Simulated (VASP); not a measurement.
Input:

```yaml
crystal:
  lattice:
    - [1.84750, -3.19996, 0.00000]
    - [1.84750, 3.19996, 0.00000]
    - [0.00000, 0.00000, 5.54385]
  atoms:
    - { symbol: Mn, position: [0.00000, 0.00000, 0.50000], spin: 2.7 }
    - { symbol: Mn, position: [0.00000, 0.00000, 0.00000], spin: 2.7 }
    - { symbol: As, position: [0.33333, 0.66667, 0.25000], spin: -0.1 }
    - { symbol: As, position: [0.66667, 0.33333, 0.75000], spin: -0.1 }
```

These are optB86b-vdW, VASP's PBE PAW potentials (set 64) (plane waves; VASP 6.6.1) values and carry that method's errors. Settings: 520 eV cut-off, 10×10×6 Γ-centred mesh, first-order Methfessel-Paxton smearing of 0.10 eV, potentials Mn_pv As.

Task: What does the run give for the cell moment, energy per atom (σ→0), pressure, band gap (on the k-mesh) with the smallest direct gap where there is one?

Result: 
```json
{
  "band gap (on the k-mesh)": "none (metal, semimetal or under 0.01 eV)",
  "cell_moment": "5.78 μB",
  "energy per atom (σ→0)": "-4.760 eV/atom",
  "pressure": "-4.67 GPa"
}
```

Task: Give the moment on each site (PAW-sphere projection).

Result: 
```json
[
 {"site": "Mn1", "moment (μB)": "2.95"},
 {"site": "Mn2", "moment (μB)": "2.95"},
 {"site": "As3", "moment (μB)": "-0.12"},
 {"site": "As4", "moment (μB)": "-0.12"}
]
```

The absolute energy has meaning only against runs of the same code, potentials and settings.

The compound is MnAs in the NiAs type structure. This cell is one point of a volume scan, at 1.06 of the reference volume.
